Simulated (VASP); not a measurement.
Input of a VASP 6.6.1 run:

File INCAR:

```
ALGO = Normal
EDIFF = 1E-7
ENCUT = 520
GGA = PE
ISIF = 2
ISMEAR = -1
LASPH = T
LCHARG = F
LREAL = F
LWAVE = F
NBANDS = 32
NELM = 100
PREC = Accurate
SIGMA = 0.05
```

The input KPOINTS:

```
k-points
0
Gamma
  7 7 7
```

The input POSCAR:

```
TiCd3
1.0
    0.0000000000      3.4255800000      3.4255800000
    3.4255800000      0.0000000000      3.4255800000
    3.4255800000      3.4255800000      0.0000000000
Ti Cd
1 3
Direct
    0.0000000000      0.0000000000      0.0000000000
    0.7500000000      0.7500000000      0.7500000000
    0.5000000000      0.5000000000      0.5000000000
    0.2500000000      0.2500000000      0.2500000000
```

Potentials or basis: VASP PAW PBE potentials, release 64 (Ti_sv, Cd).

Launch:

```bash
$ cat potpaw_PBE.64/Ti_sv/POTCAR potpaw_PBE.64/Cd/POTCAR > POTCAR
$ mpirun -np 1 vasp_std > vasp.out
```

(1) What does it give for the band gap on the k mesh?

(2) Predict the pressure.

Results:

(1) none (metal or under the smearing width).

(2) 0.3 GPa.

Run time: the PBE single point behind this (4 atoms in its input) needed 32 s of wall time on one MPI rank of Intel Xeon 6975P-C (Granite Rapids). The host was shared with other jobs.
